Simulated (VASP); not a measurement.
The system is SiMoN3.

```xyz
5
Lattice="3.8751 0.0000 0.0000 0.0000 3.8751 0.0000 0.0000 0.0000 3.8751" Properties=species:S:1:pos:R:3 pbc="T T T"
Si    0.0000    0.0000    0.0000
Mo    1.9375    1.9375    1.9375
N     0.0000    1.9375    1.9375
N     1.9375    0.0000    1.9375
N     1.9375    1.9375    0.0000
```

The cell was built by a generator and needn't be a form met in nature.

| Quantity | Value |
| --- | --- |
| Program | VASP 6.6.1 |
| Task | relaxation of cell and atoms |
| Functional | PBE |
| Potentials or basis | VASP PAW PBE potentials, release 64 (Si, Mo_sv, N) |
| Cutoff | 600 eV |
| k mesh | 7 × 7 × 7 |
| Occupations | gaussian, width 0.05 eV |
| Spin | no spin polarisation |

At the start: pressure 13.9 GPa; volume 11.64 Å³/atom.

**Question.** How do energy, volume and symmetry change on relaxing?

**Answer.** Over 4 steps the energy falls by 31.2 meV/atom and the volume is 12.38 Å³/atom (+6.4 %); space group Pm-3m (No. 221, to 0.05 Å).

The path:
| step | energy change (eV) | largest force (eV/Å) | pressure (GPa) | volume (Å³) |
| --- | --- | --- | --- | --- |
| 1 | 0.0000 | 0.0000 | 13.86 | 58.19 |
| 2 | 0.0789 | 0.0000 | -13.54 | 67.09 |
| 3 | -0.1558 | 0.0000 | -0.15 | 62.00 |
| 4 | -0.1558 | 0.0000 | 0.05 | 61.92 |

Final structure:
```
Si Mo N
1.0
     3.95615    0.00000    0.00000
     0.00000    3.95615    0.00000
     0.00000    0.00000    3.95615
Si Mo N
1 1 3
Direct
  0.00000 0.00000 0.00000
  0.50000 0.50000 0.50000
  0.00000 0.50000 0.50000
  0.50000 0.00000 0.50000
  0.50000 0.50000 0.00000
```

The PBE cell relaxation behind this (5 atoms in its input) took 40 s (wall time) on one MPI rank of Intel Xeon Platinum 8488C (Sapphire Rapids). Launch command: `mpirun -np 1 vasp_std > vasp.out`. The host was shared, so the time is rough.
